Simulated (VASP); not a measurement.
Level of theory: RPBE GGA, VASP's PBE PAW potentials (set 64) (plane waves; VASP).

A VASP calculation is set up with these files.

INCAR:
```
! general
SYSTEM   =  Li2Se
PREC     =  Accurate
ENCUT    =  520   ! plane-wave cut-off (eV)
LREAL    =  .FALSE.   ! projection in real space or not
LASPH    =  .TRUE.   ! aspherical one-centre terms

! electronic loop
EDIFF    =  1E-7
NELM     =  100   ! most electronic steps
ALGO     =  Normal
LMAXMIX  =  4   ! l cut-off of mixed one-centre charges

! smearing
ISMEAR   =  -5

! functional
GGA      =  RP

! ions
ISIF     =  2   ! forces and stress, cell fixed

! output
LWAVE    =  .FALSE.
LCHARG   =  .TRUE.
LORBIT   =  11   ! lm-projected
NEDOS    =  601

! other
LEFG     =  .TRUE.
```

**POSCAR**
```
Li2Se
1
    0.0000000000     3.0413801144     3.0413801144
    3.0413801144     0.0000000000     3.0413801144
    3.0413801144     3.0413801144     0.0000000000
Li Se
2 1
Direct
  0.2500000000   0.2500000000   0.2500000000
  0.7500000000   0.7500000000   0.7500000000
  0.0000000000   0.0000000000   0.0000000000
```

File KPOINTS:
```
Automatic
0
G
  7 7 7
0 0 0
```

POTCAR, in this order: Li_sv Se (PBE.64 set). Program: vasp_std.

Output

**OSZICAR**
```
       N       E                     dE             d eps       ncg     rms          rms(c)
DAV:   1     0.360770432532E+02    0.36077E+02   -0.57261E+03   400   0.118E+03
DAV:   2    -0.478206512437E+01   -0.40859E+02   -0.39740E+02   518   0.179E+02
DAV:   3    -0.104556454508E+02   -0.56736E+01   -0.56564E+01   678   0.539E+01
DAV:   4    -0.107373303393E+02   -0.28168E+00   -0.28149E+00   596   0.122E+01
DAV:   5    -0.107409270716E+02   -0.35967E-02   -0.35961E-02   572   0.149E+00    0.284E+00
DAV:   6    -0.105746370089E+02    0.16629E+00   -0.32122E-01   432   0.263E+00    0.182E+00
DAV:   7    -0.105728948232E+02    0.17422E-02   -0.16220E-01   516   0.212E+00    0.769E-01
DAV:   8    -0.105878204357E+02   -0.14926E-01   -0.32061E-02   498   0.113E+00    0.211E-01
DAV:   9    -0.105885151399E+02   -0.69470E-03   -0.20067E-03   518   0.264E-01    0.781E-02
DAV:  10    -0.105891933783E+02   -0.67824E-03   -0.18033E-03   424   0.235E-01    0.394E-02
DAV:  11    -0.105892364727E+02   -0.43094E-04   -0.13295E-04   528   0.692E-02    0.355E-02
DAV:  12    -0.105892372849E+02   -0.81222E-06   -0.47476E-05   422   0.400E-02    0.552E-03
DAV:  13    -0.105892361827E+02    0.11022E-05   -0.11993E-06   630   0.732E-03    0.551E-04
DAV:  14    -0.105892368695E+02   -0.68680E-06   -0.23697E-07   436   0.339E-03    0.156E-03
DAV:  15    -0.105892364493E+02    0.42019E-06   -0.58404E-08   466   0.159E-03    0.774E-05
DAV:  16    -0.105892364194E+02    0.29995E-07   -0.28876E-09   222   0.459E-04
   1 F= -.10589236E+02 E0= -.10589236E+02  d E =0.000000E+00
```

File OUTCAR:
```
------------------------ aborting loop because EDIFF is reached ----------------------------------------
  FORCE on cell =-STRESS in cart. coord.  units (eV):
  Direction    XX          YY          ZZ          XY          YZ          ZX
  --------------------------------------------------------------------------------------
  Total       -0.0088361     -0.0088361     -0.0088361     -0.0000000      0.0000000      0.0000000
  in kB       -0.2516100     -0.2516100     -0.2516100     -0.0000000      0.0000000      0.0000000
  external PRESSURE =      -0.2516100 kB  Pullay stress =       0.0000000 kB
  volume of cell :       56.27
      direct lattice vectors                 reciprocal lattice vectors
     0.000000000  3.041380114  3.041380114    -0.164399050  0.164399050  0.164399050
     3.041380114  0.000000000  3.041380114     0.164399050 -0.164399050  0.164399050
     3.041380114  3.041380114  0.000000000     0.164399050  0.164399050 -0.164399050
 POSITION                                       TOTAL-FORCE (eV/Angst)
 -----------------------------------------------------------------------------------
      1.52069      1.52069      1.52069         0.000000      0.000000      0.000000
      4.56207      4.56207      4.56207        -0.000000     -0.000000     -0.000000
      0.00000      0.00000      0.00000        -0.000000     -0.000000      0.000000
 -----------------------------------------------------------------------------------
    total drift:                                0.000000     -0.000000      0.000000
  FREE ENERGIE OF THE ION-ELECTRON SYSTEM (eV)
  ---------------------------------------------------
  free  energy   TOTEN  =       -10.5892364194 eV

  energy  without entropy=      -10.5892364194  energy(sigma->0) =      -10.58923642

 total charge

# of ion       s       p       d       tot
------------------------------------------
    1        2.016   0.036   0.000   2.052
    2        2.016   0.036   0.000   2.052
    3        1.417   2.498   0.003   3.918
--------------------------------------------------
tot          5.448   2.571   0.003   8.022

 Electric field gradients after diagonalization (V/A^2)
 (convention: |V_zz| > |V_xx| > |V_yy|)
----------------------------------------------------------------------
 ion       V_xx      V_yy      V_zz     asymmetry (V_yy - V_xx)/ V_zz
----------------------------------------------------------------------
   1      -0.007    -0.007     0.013       0.000
   2      -0.007    -0.007     0.013       0.000
   3      -0.000    -0.000     0.000       0.000
```
(Selected blocks of OUTCAR.)

The compound is Li2Se in the antifluorite structure. It was relaxed first.
